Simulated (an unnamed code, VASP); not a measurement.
Two plane-wave programs on WAu

INCAR

```
PREC     = Accurate       # precision mode
ENCUT    = 600            # plane-wave cutoff, eV
EDIFF    = 1E-6           # SCF threshold, eV
ISMEAR   = -1             # smearing method
SIGMA    = 0.05           # smearing width, eV
LREAL    = False          # projectors in reciprocal space
LASPH    = True           # aspherical terms in the spheres
NELM     = 80             # most SCF steps
ALGO     = Normal         # electronic algorithm
ISIF     = 3              # what is computed and relaxed
LWAVE    = False          # write WAVECAR
LCHARG   = False          # write CHGCAR
GGA      = PE             # functional
IBRION   = 2              # ionic algorithm
NSW      = 40             # ionic steps
EDIFFG   = -0.01          # ionic threshold
```

KPOINTS

```
Automatic mesh
0
Gamma
  8 8 8
```

POSCAR

```
WAu
1.0
    0.0000000000      2.7479792600      2.7479792600
    2.7479792600      0.0000000000      2.7479792600
    2.7479792600      2.7479792600      0.0000000000
W Au
1 1
Direct
    0.0000000000      0.0000000000      0.0000000000
    0.7500000000      0.7500000000      0.7500000000
```

The input input.yaml:

```yaml
crystal:
  lattice:
    - [0.0, 2.74797926, 2.74797926]
    - [2.74797926, 0.0, 2.74797926]
    - [2.74797926, 2.74797926, 0.0]
  atoms:
    - { symbol: W, position: [0.0, 0.0, 0.0] }
    - { symbol: Au, position: [0.75, 0.75, 0.75] }
hamiltonian:
  xc: pbe
  pseudopotentials: { kind: paw }
kpoints:
  mp_grid: { grid: [8, 8, 8] }
scf:
  occupations: { method: fermi_dirac, width: 0.05 }
output:
  forces: true
  stress: true
  eigenvalues: true
relax:
  f_tol: 0.01
  max_steps: 40
  cell: { stress_tol: 0.05 }
```

The cell was built by a generator and needn't be a form met in nature.

Alike in both runs: task relaxation of cell and atoms; functional PBE; k mesh 8 × 8 × 8; occupations fermi-dirac, width 0.05 eV; no spin polarisation.

|  | VASP | unnamed code |
| --- | --- | --- |
| version | VASP 6.6.1 | unnamed code |
| potentials or method | VASP PAW PBE potentials, release 54 (W, Au) | unnamed-code PAW |
| plane-wave cutoff (eV) | 600 | 420 |
| valence electrons in the cell | 17 | 33 |

The unnamed code gave:

| Quantity | Value |
| --- | --- |
| gap on the k mesh at the Fermi level, each at its own relaxed structure (eV) | none |
| relaxed volume (Å³/atom) | 24.63 |
| relaxed cell length with the largest relative difference (Å) | 4.114 |
| energy change over the relaxation (meV/atom) | -335 |

Question: What did VASP give for the same quantities?

Answer: gap on the k mesh at the Fermi level, each at its own relaxed structure (eV): none; relaxed volume (Å³/atom): 24.37; relaxed cell length with the largest relative difference (Å): 4.100; energy change over the relaxation (meV/atom): -292.

A gap of «none» marks a metal or a gap that the smearing closes. The two sets of potentials don't hold the same shells in valence.

Caveats: the volume moved by over 15 %; the plane-wave basis is chosen anew once the cell has moved, so the energies of steps on either side of that aren't comparable (unnamed code). The runs have no spin-orbit coupling, so splittings on Au, W are missing.

Time and hardware:

|  | VASP | unnamed code |
| --- | --- | --- |
| wall time | not given | 8.8 s |
| run on | 1 core | 2 threads |
| processor | Intel Xeon Platinum 8259CL (Skylake/Cascade Lake) | Intel Xeon 6975P-C (Granite Rapids) |
| launch command | `mpirun -np 1 vasp_std > vasp.out` | `dft run input.yaml --threads 2 --pin off --max-ram 5632MiB --backend cpu --events-out ev --progress --plain --runs-dir out` |

Each run was timed once on a shared host, so it is rough. The unnamed code's time covers its whole relaxation, of 7 steps. The unnamed code was a development build. These times show the scale of the cost.
